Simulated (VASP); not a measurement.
Computed with revTPSS meta-GGA, VASP's PBE PAW potentials (set 64) (plane waves; VASP).

Input for VASP

**POSCAR**
```
LiH
1.0
  0.0000000000   1.9538881810   1.9538881810
  1.9538881810   0.0000000000   1.9538881810
  1.9538881810   1.9538881810   0.0000000000
Li H
1 1
Cartesian
  1.9538881810   0.0000000000   1.9538881810
  1.9538881810   1.9538881810   1.9538881810
```

### KPOINTS
```
Regular mesh
0
G
  10 10 10
```

**INCAR**
```
SYSTEM = LiH
PREC = Accurate
ENCUT = 520
EDIFF = 1E-6
NELM = 100
ALGO = Normal
LREAL = .FALSE.
LASPH = .TRUE.
ISMEAR = 0
SIGMA = 0.05
METAGGA = RTPSS
LMIXTAU = .TRUE.
LWAVE = .FALSE.
LCHARG = .FALSE.
IBRION = 2
ISIF = 3
NSW = 60
EDIFFG = -0.01
```

POTCAR, in this order: Li_sv H (PBE.64 set). Program: vasp_std.

Energy and stress use the plane-wave basis of the starting cell.

Q: Predict the energy per atom (σ→0), volume per atom, band gap (on the k-mesh).

A: 
```yaml
energy per atom (σ→0): -3.658 eV/atom
band gap (on the k-mesh): 3.66 eV
volume_per_atom: 7.63 Å³/atom
```

**OSZICAR**
```
...
DAV:   5    -0.731577084580E+01   -0.91334E-04   -0.11628E-04   612   0.167E-01    0.229E-02
DAV:   6    -0.731595288802E+01   -0.18204E-03   -0.31771E-04   564   0.222E-01    0.943E-03
DAV:   7    -0.731601553678E+01   -0.62649E-04   -0.19300E-04   588   0.149E-01    0.595E-03
DAV:   8    -0.731601827059E+01   -0.27338E-05   -0.74342E-06   732   0.441E-02    0.271E-03
DAV:   9    -0.731602135193E+01   -0.30813E-05   -0.10223E-06   588   0.144E-02    0.220E-03
DAV:  10    -0.731602489840E+01   -0.35465E-05   -0.83204E-07   624   0.168E-02    0.224E-03
DAV:  11    -0.731602570133E+01   -0.80293E-06   -0.20714E-07   366   0.755E-03
   3 F= -.73160257E+01 E0= -.73160257E+01  d E =-.115372E-02
```

The compound is LiH in the rock salt structure. This run relaxes it. Symmetry was kept, so distortions that lower it aren't found. The start is the result of an earlier pass.
